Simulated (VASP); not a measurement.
Consider the following.

```
TiSe2
1.0
    1.73871    -3.01154     0.00000
    1.73871     3.01154     0.00000
    0.00000     0.00000     5.89738
Ti Se
1 2
Direct
  0.00000   0.00000   0.00000
  0.33333   0.66667   0.26195
  0.66667   0.33333   0.73805
```

Level of theory: PBEsol GGA, VASP's PBE PAW potentials (set 64) (plane waves; VASP). Run with 480 eV cut-off, 14×14×8 Γ-centred mesh, first-order Methfessel-Paxton smearing of 0.10 eV, potentials Ti_sv Se.

Without a dispersion term in the relaxation, distances and binding between the weakly bound layers, chains or molecules are unreliable, and so is what depends on them.

Each row applies one change to this cell, which was relaxed at other settings and keeps the small stress of the first row; at a fixed cut-off the stress holds a Pulay part, so it need not integrate to ΔE exactly. Stress is in GPa, positive when the cell is compressed.

```csv
change,ΔE (meV/atom),σxx,σyy,σzz,"largest shear component, with its sign (GPa)"
none,0.0,0.02,0.02,0.42,0.00
biaxial strain of +0.5 % in the xy plane with the ions relaxed,0.4,-0.71,-0.71,0.20,0.00
biaxial strain of -0.5 % in the xy plane with the ions relaxed,0.5,0.70,0.70,0.51,0.00
biaxial strain of +1.0 % in the xy plane with the ions relaxed,1.6,-1.37,-1.37,0.07,0.00
biaxial strain of -1.0 % in the xy plane with the ions relaxed,2.0,1.46,1.46,0.70,0.00
biaxial strain of +1.5 % in the xy plane with the ions relaxed,3.7,-1.99,-1.99,-0.02,0.00
biaxial strain of -1.5 % in the xy plane with the ions relaxed,4.4,2.24,2.24,0.90,0.00
biaxial strain of +2.0 % in the xy plane with the ions relaxed,6.7,-2.61,-2.61,-0.13,0.00
biaxial strain of -2.0 % in the xy plane with the ions relaxed,7.9,3.06,3.06,1.11,0.00
biaxial strain of +2.5 % in the xy plane with the ions relaxed,10.4,-3.22,-3.22,-0.25,0.00
biaxial strain of -2.5 % in the xy plane with the ions relaxed,12.3,3.93,3.93,1.33,0.00
biaxial strain of +3.0 % in the xy plane with the ions relaxed,[?],[?],[?],[?],[?]
biaxial strain of -3.0 % in the xy plane with the ions relaxed,[?],[?],[?],[?],[?]
```

### Question
What belongs in the gaps?

### Answer

- biaxial strain of -3.0 % in the xy plane with the ions relaxed, ΔE (meV/atom): 17.9
- biaxial strain of -3.0 % in the xy plane with the ions relaxed, σxx: 4.86
- biaxial strain of -3.0 % in the xy plane with the ions relaxed, σyy: 4.86
- biaxial strain of -3.0 % in the xy plane with the ions relaxed, σzz: 1.55
- biaxial strain of -3.0 % in the xy plane with the ions relaxed, largest shear component, with its sign (GPa): 0.00
- biaxial strain of +3.0 % in the xy plane with the ions relaxed, ΔE (meV/atom): 14.9
- biaxial strain of +3.0 % in the xy plane with the ions relaxed, σxx: -3.80
- biaxial strain of +3.0 % in the xy plane with the ions relaxed, σyy: -3.80
- biaxial strain of +3.0 % in the xy plane with the ions relaxed, σzz: -0.33
- biaxial strain of +3.0 % in the xy plane with the ions relaxed, largest shear component, with its sign (GPa): 0.00

Failed runs are left out, and for metals the shear rows, which the mesh's noise covers.

The compound is TiSe2 in the 1T layered structure.
